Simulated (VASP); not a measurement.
Method: r2SCAN meta-GGA, VASP's PBE PAW potentials (set 64) (plane waves; VASP 6.6.1).

The input files of a VASP run:

### KPOINTS
```
Automatic mesh
0
Gamma
7 7 7
0 0 0
```

File POSCAR:
```
SrSe
1
    0.0000000000     3.0754007284     3.0754007284
    3.0754007284     0.0000000000     3.0754007284
    3.0754007284     3.0754007284     0.0000000000
Sr Se
1 1
Direct
  0.0000000000   0.0000000000   0.0000000000
  0.5000000000   0.5000000000   0.5000000000
```

**INCAR**
```
# general
SYSTEM  = SrSe
PREC    = Accurate
ENCUT   = 520   # plane-wave cut-off (eV)
LREAL   = .FALSE.   # projection in real space or not
LASPH   = .TRUE.   # aspherical one-centre terms

# electronic loop
EDIFF   = 1E-7
NELM    = 100   # most electronic steps
ALGO    = Normal   # blocked Davidson
LMAXMIX = 4   # l cut-off of mixed one-centre charges
LMIXTAU = .TRUE.

# smearing
ISMEAR  = 0   # Gaussian
SIGMA   = 0.05   # width (eV)

# functional
METAGGA = R2SCAN

# ions
ISIF    = 2   # forces and stress, cell fixed

# output
LWAVE   = .FALSE.
LCHARG  = .FALSE.
```

POTCAR, in this order: Sr_sv Se (PBE.64 set). Program: vasp_std.

What VASP printed:

### OSZICAR
```
       N       E                     dE             d eps       ncg     rms          rms(c)
DAV:   1     0.492086195406E+02    0.49209E+02   -0.79486E+03   480   0.125E+03
DAV:   2    -0.336285240744E+02   -0.82837E+02   -0.77690E+02   580   0.227E+02
DAV:   3    -0.383211445607E+02   -0.46926E+01   -0.46524E+01   684   0.487E+01
DAV:   4    -0.386019949569E+02   -0.28085E+00   -0.28046E+00   700   0.963E+00
DAV:   5    -0.386068330567E+02   -0.48381E-02   -0.48376E-02   676   0.121E+00    0.153E+01
DAV:   6    -0.335559562741E+02    0.50509E+01   -0.20043E+00   588   0.941E+00    0.111E+01
DAV:   7    -0.350593089682E+02   -0.15034E+01   -0.12261E+00   744   0.996E+00    0.154E+00
DAV:   8    -0.340326778611E+02    0.10266E+01   -0.82745E-01   716   0.741E+00    0.204E+00
DAV:   9    -0.341064141334E+02   -0.73736E-01   -0.25339E-01   592   0.558E+00    0.690E-01
DAV:  10    -0.341051754999E+02    0.12386E-02   -0.14803E-02   580   0.116E+00    0.521E-01
DAV:  11    -0.341192629892E+02   -0.14087E-01   -0.16562E-02   508   0.131E+00    0.407E-01
DAV:  12    -0.341251821704E+02   -0.59192E-02   -0.77797E-03   728   0.871E-01    0.130E-01
DAV:  13    -0.341178058538E+02    0.73763E-02   -0.23681E-03   532   0.572E-01    0.197E-01
DAV:  14    -0.341194348474E+02   -0.16290E-02   -0.10838E-04   628   0.986E-02    0.175E-01
DAV:  15    -0.341237311145E+02   -0.42963E-02   -0.51848E-04   512   0.285E-01    0.129E-01
DAV:  16    -0.341250010236E+02   -0.12699E-02   -0.16500E-04   552   0.166E-01    0.669E-02
DAV:  17    -0.341252248267E+02   -0.22380E-03   -0.12534E-05   672   0.387E-02    0.580E-02
DAV:  18    -0.341257542631E+02   -0.52944E-03   -0.25270E-04   512   0.199E-01    0.520E-03
DAV:  19    -0.341257534464E+02    0.81669E-06   -0.99992E-06   636   0.282E-02    0.250E-03
DAV:  20    -0.341257547290E+02   -0.12826E-05   -0.14875E-06   680   0.147E-02    0.149E-03
DAV:  21    -0.341257547369E+02   -0.79272E-08   -0.47344E-08   480   0.196E-03
   1 F= -.34125755E+02 E0= -.34125755E+02  d E =-.926364E-19
```

OUTCAR:
```
------------------------ aborting loop because EDIFF is reached ----------------------------------------
  FORCE on cell =-STRESS in cart. coord.  units (eV):
  Direction    XX          YY          ZZ          XY          YZ          ZX
  --------------------------------------------------------------------------------------
  Total        1.1515490      1.1515490      1.1515490      0.0000000      0.0000000      0.0000000
  in kB       31.7145008     31.7145008     31.7145008      0.0000000      0.0000000      0.0000000
  external PRESSURE =      31.7145008 kB  Pullay stress =       0.0000000 kB
  volume of cell :       58.17
      direct lattice vectors                 reciprocal lattice vectors
     0.000000000  3.075400728  3.075400728    -0.162580439  0.162580439  0.162580439
     3.075400728  0.000000000  3.075400728     0.162580439 -0.162580439  0.162580439
     3.075400728  3.075400728  0.000000000     0.162580439  0.162580439 -0.162580439
 POSITION                                       TOTAL-FORCE (eV/Angst)
 -----------------------------------------------------------------------------------
      0.00000      0.00000      0.00000         0.000000      0.000000      0.000000
      3.07540      3.07540      3.07540        -0.000000     -0.000000     -0.000000
 -----------------------------------------------------------------------------------
    total drift:                                0.000000     -0.000000     -0.000000
  FREE ENERGIE OF THE ION-ELECTRON SYSTEM (eV)
  ---------------------------------------------------
  free  energy   TOTEN  =       -34.1257547369 eV

  energy  without entropy=      -34.1257547369  energy(sigma->0) =      -34.12575474
```
(Selected blocks of OUTCAR.)

The compound is SrSe in the rock salt structure. This cell is one point of a volume scan, at 0.94 of the reference volume.
